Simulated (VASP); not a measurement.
Calculation: PBE GGA with D3 dispersion (Becke-Johnson damping), VASP's PBE PAW potentials (set 64) (plane waves; VASP).

VASP ran on this input.

### POSCAR
```
C on Au
1.0
  4.9200000000   0.0000000000   0.0000000000
 -2.4600000000   4.2608450000   0.0000000000
  0.0000000000   0.0000000000  24.9667670000
Au C
12 8
Cart
  0.0000000000   0.0000000000   7.0450067783
  1.6397438735   0.0004407836   9.5482785996
  0.8208295053   1.4188420808  11.9907399626
  0.0000000000   0.0000000000  14.4878181332
 -0.0000024600   2.8405647536   7.0530701678
  1.6405097930   2.8405647536   9.5482785996
  3.2808319653   0.0014381656  11.9907399626
 -0.0000024600   2.8405647536  14.4676263653
  2.4600024600   1.4202802464   7.0450067783
  4.0997463335   1.4198394628   9.5482785996
  3.2783385294   2.8405647536  11.9907399626
  2.4600024600   1.4202802464  14.4878181332
  2.4600024600   1.4202802464  17.8643513180
  1.2296702832   2.1305432404  17.8671016122
  1.2296727432   3.5505820060  17.8671016122
  0.0000602941   4.2604990867  17.8671016122
  0.0000627541   1.4206261597  17.8671016122
 -1.2297305774   2.1306476729  17.8671016122
 -1.2297281174   3.5504775735  17.8671016122
  0.0000000000   0.0000000000  17.8643513180
```

**INCAR**
```
SYSTEM = C on Au
PREC = Normal; ENCUT = 450; LREAL = Auto
LASPH = .True.; SYMPREC = 1E-4
EDIFF = 1E-6; NELM = 100; NELMIN = 4
ALGO = Normal; LMAXMIX = 6
ISMEAR = 1; SIGMA = 0.1
GGA = PE; IVDW = 12
LWAVE = .False.; LCHARG = .False.; LORBIT = 11
LVHAR = .True.
DIPOL = 0.5 0.5 0.5
LDIPOL = .True.; IDIPOL = 3
```

File KPOINTS:
```
Automatic
0
gamma
 6 6 1
0 0 0
```

POTCAR, in this order: Au C (PBE.64 set). Program: vasp_std. Read from the step before: WAVECAR.

Q: What will the output report for the number of irreducible k-points (NKPTS), largest plane-wave count, number of space-group operations, FFT grid (NGX, NGY, NGZ)?

A: 
```json
{
 "number of irreducible k-points (NKPTS)": "7",
 "largest_plane_wave_count": "11397",
 "number_of_space_group_operations": "6",
 "FFT grid (NGX, NGY, NGZ)": "28 × 28 × 140"
}
```

The cell is a stack of two materials on one in-plane lattice.
